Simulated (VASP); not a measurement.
Output of a VASP run:

### OSZICAR
```
       N       E                     dE             d eps       ncg     rms          rms(c)
DAV:   1     0.151118335173E+03    0.15112E+03   -0.10426E+04  1844   0.919E+02
DAV:   2     0.127875132974E+02   -0.13833E+03   -0.13594E+03  2662   0.221E+02
DAV:   3     0.663059048470E+01   -0.61569E+01   -0.60603E+01  2196   0.533E+01
DAV:   4     0.651086430769E+01   -0.11973E+00   -0.11870E+00  2434   0.725E+00
DAV:   5     0.650938918491E+01   -0.14751E-02   -0.14719E-02  2182   0.778E-01    0.661E+01
DAV:   6     0.656085909808E+01    0.51470E-01   -0.73014E-01  2124   0.360E+00    0.394E+01
DAV:   7     0.617186128828E+01   -0.38900E+00   -0.51454E+00  2526   0.922E+00    0.681E+00
DAV:   8     0.659830326916E+01    0.42644E+00   -0.31249E+00  2618   0.742E+00    0.811E-01
DAV:   9     0.659178933940E+01   -0.65139E-02   -0.71626E-02  2016   0.184E+00    0.724E-01
DAV:  10     0.659191807508E+01    0.12874E-03   -0.16001E-03  2470   0.266E-01    0.573E-01
DAV:  11     0.659220152417E+01    0.28345E-03   -0.99496E-04  2014   0.162E-01    0.226E-01
DAV:  12     0.659220533582E+01    0.38117E-05   -0.10226E-04  2330   0.677E-02    0.914E-02
DAV:  13     0.659220670868E+01    0.13729E-05   -0.68915E-06  2038   0.162E-02    0.632E-02
DAV:  14     0.659220656772E+01   -0.14096E-06   -0.25765E-06  1252   0.121E-02
   1 F= 0.65922066E+01 E0= 0.66349009E+01  d E =-.853887E-01
```

OUTCAR:
```
------------------------ aborting loop because EDIFF is reached ----------------------------------------
  FORCE on cell =-STRESS in cart. coord.  units (eV):
  Direction    XX          YY          ZZ          XY          YZ          ZX
  --------------------------------------------------------------------------------------
  Total       40.8629946     22.6400833     27.3034666      1.8972168      0.4225267     -0.8292004
  in kB     1116.0008301    618.3186518    745.6793526     51.8144982     11.5395391    -22.6461213
  external PRESSURE =     826.6662782 kB  Pullay stress =       0.0000000 kB
  volume of cell :       58.66
      direct lattice vectors                 reciprocal lattice vectors
     1.520000000 -4.806423000  0.000000000     0.328947368 -0.104027465  0.000000000
     1.520000000  4.806423000  0.000000000     0.328947368  0.104027465  0.000000000
     0.000000000  0.000000000  4.014955000     0.000000000  0.000000000  0.249068794
 POSITION                                       TOTAL-FORCE (eV/Angst)
 -----------------------------------------------------------------------------------
      1.60572      1.01154      2.36830         0.982331      4.962291     -6.817017
      1.41138     -0.96045      1.60641        -1.777242     -4.320504      6.241477
      1.58407     -3.82920      3.65192        -0.061284      5.023044      6.909860
      1.47884      3.77812      0.40328         0.856195     -5.664831     -6.334321
 -----------------------------------------------------------------------------------
    total drift:                                0.000035     -0.000652      0.000308
  FREE ENERGIE OF THE ION-ELECTRON SYSTEM (eV)
  ---------------------------------------------------
  free  energy   TOTEN  =         6.5922065677 eV

  energy  without entropy=        6.6775952697  energy(sigma->0) =        6.63490092
```
(Selected blocks of OUTCAR.)

**POSCAR**
```
Cl2
1
    1.5200000000    -4.8064230000     0.0000000000
    1.5200000000     4.8064230000     0.0000000000
    0.0000000000     0.0000000000     4.0149550000
Cl
4
Direct
  0.4229690000   0.6334250000   0.5898690000
  0.5641830000   0.3643560000   0.4001070000
  0.9194170000   0.1227330000   0.9095800000
  0.0934310000   0.8794870000   0.1004440000
```

Question: Write an INCAR and KPOINTS that could have produced this output.

Answer: One answer among several that fit: the input of the run itself, PBE GGA, plane waves, VASP's PBE PAW potentials (set 64).

### KPOINTS
```
Automatic mesh
0
Gamma
5 5 4
0 0 0
```

INCAR:
```
# general
SYSTEM = Cl2
PREC   = Accurate
ENCUT  = 300
LREAL  = .FALSE.   # projection in real space or not
LASPH  = .TRUE.   # aspherical one-centre terms

# electronic loop
EDIFF  = 1E-6
NELM   = 100   # most electronic steps
ALGO   = Normal   # blocked Davidson

# smearing
ISMEAR = -1   # Fermi-Dirac
SIGMA  = 0.1   # width (eV)

# functional
GGA    = PE   # PBE

# ions
ISIF   = 2

# output
LWAVE  = .FALSE.
LCHARG = .FALSE.
```

POTCAR, in this order: Cl (PBE.64 set). Program: vasp_std.

At this cut-off the stress carries a Pulay error, which pulls relaxed volumes low.

The structure was generated: Cl2 was put into an ordered model structure, which need not be its known phase. The cell was not relaxed at this level, atoms are displaced from their ideal sites. The k-mesh is coarse (spacing up to 0.43 per Å, 2π included), so the numbers may not be converged in it.
